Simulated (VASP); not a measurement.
Level of theory: LDA (Ceperley-Alder, Perdew-Zunger), VASP's LDA PAW potentials (set 64) (plane waves; VASP 6.6.1).

VASP ran on this input.

INCAR:
```
ISIF = 3
ENCUT = 500
NELM = 100
LMAXMIX = 4   ! l cut-off of mixed one-centre charges
EDIFF = 1E-6   ! SCF stop (eV)
SIGMA = 0.1   ! width (eV)
LCHARG = .False.
PSTRESS = 300   ! kbar
IBRION = 2
NSW = 40
LREAL = .False.
LASPH = .True.   ! aspherical one-centre terms
PREC = Accurate
LWAVE = .False.
SYSTEM = Sc
EDIFFG = -0.02
ISMEAR = 1
ALGO = Normal   ! blocked Davidson
```

KPOINTS:
```
Automatic mesh
0
Gamma
14 14 8
0 0 0
```

POSCAR:
```
Sc
1
    1.4982293431    -2.5950092609     0.0000000000
    1.4982293431     2.5950092609     0.0000000000
    0.0000000000     0.0000000000     4.6072741912
Sc
2
Direct
  0.3333330000   0.6666670000   0.2500000000
  0.6666670000   0.3333330000   0.7500000000
```

POTCAR, in this order: Sc_sv (LDA.64 set). Program: vasp_std.

Energy and stress use the plane-wave basis of the starting cell.

Question: Estimate the energy per atom (σ→0), volume per atom, band gap (on the k-mesh).

Answer: 
```yaml
energy per atom (σ→0): -6.263 eV/atom
band gap (on the k-mesh): none (metal, semimetal or under 0.01 eV)
volume_per_atom: 16.55 Å³/atom
```

File OSZICAR:
```
...
       N       E                     dE             d eps       ncg     rms          rms(c)
DAV:   1    -0.125267212450E+02    0.21157E-03   -0.24620E-01  4447   0.118E+01    0.318E-01
DAV:   2    -0.125263645173E+02    0.35673E-03   -0.18418E-02  5736   0.233E+00    0.205E-01
DAV:   3    -0.125253549798E+02    0.10095E-02   -0.34018E-03  6808   0.906E-01    0.329E-02
DAV:   4    -0.125253335823E+02    0.21398E-04   -0.16476E-04  5600   0.228E-01    0.152E-02
DAV:   5    -0.125253312982E+02    0.22841E-05   -0.58387E-06  3881   0.501E-02    0.338E-03
DAV:   6    -0.125253312732E+02    0.25001E-07   -0.44857E-07  1968   0.136E-02
   6 F= -.63268050E+01 E0= -.63270524E+01  d E =-.577214E-03
```

The crystal is elemental Sc in the hcp structure. This run relaxes it under an external pressure of 30 GPa, where real scandium has already left hcp for another phase. F and E0 in the last line of OSZICAR include the pressure–volume term and are for the whole two-atom cell, so they aren't the energy per atom. Symmetry was kept, so distortions that lower it aren't found.
